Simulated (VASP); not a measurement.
VASP ran on this input.

POSCAR:
```
Sc
1
    1.6881000000    -2.9238750000     0.0000000000
    1.6881000000     2.9238750000     0.0000000000
    0.0000000000     0.0000000000     5.3754000000
Sc
3
Direct
  0.3333330000   0.6666670000   0.2500000000
  0.6666670000   0.3333330000   0.7500000000
  0.6666670000   0.3333330000   0.7500000000
```

**KPOINTS**
```
Automatic mesh
0
Gamma
9 9 5
0 0 0
```

INCAR:
```
SYSTEM = Sc
PREC = Accurate
ENCUT = 400
EDIFF = 1E-6
NELM = 40
ALGO = Normal
LREAL = .FALSE.
LASPH = .TRUE.
ISMEAR = 1
SIGMA = 0.1
GGA = PE
LMAXMIX = 4
LWAVE = .FALSE.
LCHARG = .FALSE.
ISIF = 2
```

POTCAR, in this order: Sc_sv (PBE.64 set). Program: vasp_std.

The resulting files:

standard output:
```
 POSCAR found type information on POSCAR Sc
 POSCAR found :  1 types and       3 ions
 Reading from existing POTCAR
 Reading from existing POTCAR
 LDA part: xc-table for (Slater+PW92), standard interpolation

 -----------------------------------------------------------------------------
|                                                                             |
|           W    W    AA    RRRRR   N    N  II  N    N   GGGG   !!!           |
|           W    W   A  A   R    R  NN   N  II  NN   N  G    G  !!!           |
|           W    W  A    A  R    R  N N  N  II  N N  N  G       !!!           |
|           W WW W  AAAAAA  RRRRR   N  N N  II  N  N N  G  GGG   !            |
|           WW  WW  A    A  R   R   N   NN  II  N   NN  G    G                |
|           W    W  A    A  R    R  N    N  II  N    N   GGGG   !!!           |
|                                                                             |
|     The distance between some ions is very small. Please check the          |
|     nearest-neighbor list in the OUTCAR file.                               |
|     I HOPE YOU KNOW WHAT YOU ARE DOING!                                     |
|                                                                             |
 -----------------------------------------------------------------------------

 -----------------------------------------------------------------------------
|                                                                             |
|     EEEEEEE  RRRRRR   RRRRRR   OOOOOOO  RRRRRR      ###     ###     ###     |
|     E        R     R  R     R  O     O  R     R     ###     ###     ###     |
|     E        R     R  R     R  O     O  R     R     ###     ###     ###     |
|     EEEEE    RRRRRR   RRRRRR   O     O  RRRRRR       #       #       #      |
|     E        R   R    R   R    O     O  R   R                               |
|     E        R    R   R    R   O     O  R    R      ###     ###     ###     |
|     EEEEEEE  R     R  R     R  OOOOOOO  R     R     ###     ###     ###     |
|                                                                             |
|     VERY BAD NEWS! internal error in subroutine LATTYP: Cellvolume is       |
|     zero ! -3                                                               |
|                                                                             |
|       ---->  I REFUSE TO CONTINUE WITH THIS SICK JOB ... BYE!!! <----       |
|                                                                             |
 -----------------------------------------------------------------------------
```

Q: Read input and log: which fault does this run have?
A) LEPSILON was set for a metal
B) one atom is typed twice, on or next to the same site
C) EDIFFG is positive, so the stop tests the energy change and not the forces
D) NSW is too small for the relaxation to finish

A: B, one atom is typed twice, on or next to the same site. VASP stops with an error: VERY BAD NEWS! internal error in subroutine LATTYP: Cellvolume is zero ! -3 ----> I REFUSE TO CONTINUE WITH THIS SICK JOB ... BYE!!! <----

To mend it, correct POSCAR.
POSCAR:
```
Sc
1
    1.6881000000    -2.9238750000     0.0000000000
    1.6881000000     2.9238750000     0.0000000000
    0.0000000000     0.0000000000     5.3754000000
Sc
2
Direct
  0.3333330000   0.6666670000   0.2500000000
  0.6666670000   0.3333330000   0.7500000000
```
The mended run (PBE GGA, plane waves, VASP's PBE PAW potentials (set 64)) converges, and its OSZICAR ends with
```
   1 F= -.12451141E+02 E0= -.12450463E+02  d E =-.203451E-02
```

The compound is Sc in the hcp structure. The cell was not relaxed at this level.
